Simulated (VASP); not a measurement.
Level of theory: LDA (Ceperley-Alder, Perdew-Zunger), VASP's LDA PAW potentials (set 64) (plane waves; VASP).

A VASP calculation is set up with these files.

File KPOINTS:
```
Automatic mesh
0
Gamma
5 5 5
0 0 0
```

**POSCAR**
```
GeTe
1
    2.0651720000     1.1923270000     3.6275210000
   -2.0651720000     1.1923270000     3.6275210000
    0.0000000000    -2.3846560000     3.6275210000
Ge Te
1 1
Direct
  0.9922300000   0.9922300000   0.9922300000
  0.5287770000   0.5287770000   0.5287770000
```

### INCAR
```
ISMEAR  =  -1   # Fermi-Dirac
LMAXMIX  =  4
ISIF  =  2   # forces and stress, cell fixed
ISYM  =  0
SIGMA  =  0.01
ENCUT  =  300   # plane-wave cut-off (eV)
LREAL  =  .FALSE.   # projection in real space or not
NELM  =  100
LASPH  =  .TRUE.
LCHARG  =  .FALSE.
ALGO  =  Normal   # blocked Davidson
EDIFF  =  1E-6   # SCF stop (eV)
SYSTEM  =  GeTe
LWAVE  =  .FALSE.
PREC  =  Accurate
```

POTCAR, in this order: Ge_d Te (LDA.64 set). Program: vasp_std.

At this cut-off the stress carries a Pulay error, which pulls relaxed volumes low.

Task: Predict the energy per atom (σ→0), pressure, largest force.

Result: 
The energy per atom (σ→0) comes out as -4.586 eV/atom and the pressure is -1.48 GPa. The largest force is 0.147 eV/Å.

OSZICAR:
```
...
DAV:   5    -0.919795391253E+01   -0.63318E-02   -0.63318E-02  2278   0.271E+00    0.576E+00
DAV:   6    -0.918048829123E+01    0.17466E-01   -0.12677E-02  2276   0.113E+00    0.352E+00
DAV:   7    -0.917248124968E+01    0.80070E-02   -0.12974E-02  1944   0.916E-01    0.118E-01
DAV:   8    -0.917238867312E+01    0.92577E-04   -0.10481E-03  2184   0.383E-01    0.820E-02
DAV:   9    -0.917239049608E+01   -0.18230E-05   -0.69627E-05  1944   0.563E-02    0.321E-02
DAV:  10    -0.917239005870E+01    0.43738E-06   -0.11447E-05  2214   0.245E-02    0.133E-02
DAV:  11    -0.917239041642E+01   -0.35772E-06   -0.89711E-07  1072   0.804E-03
   1 F= -.91723904E+01 E0= -.91723904E+01  d E =-.151057E-14
```

The structure comes from a computed database's GeTe entry; how it stands against other phases isn't given here. The cell was not relaxed at this level. The run is one of a series of settings (ISYM = 0 against the base run), some of them coarse on purpose.
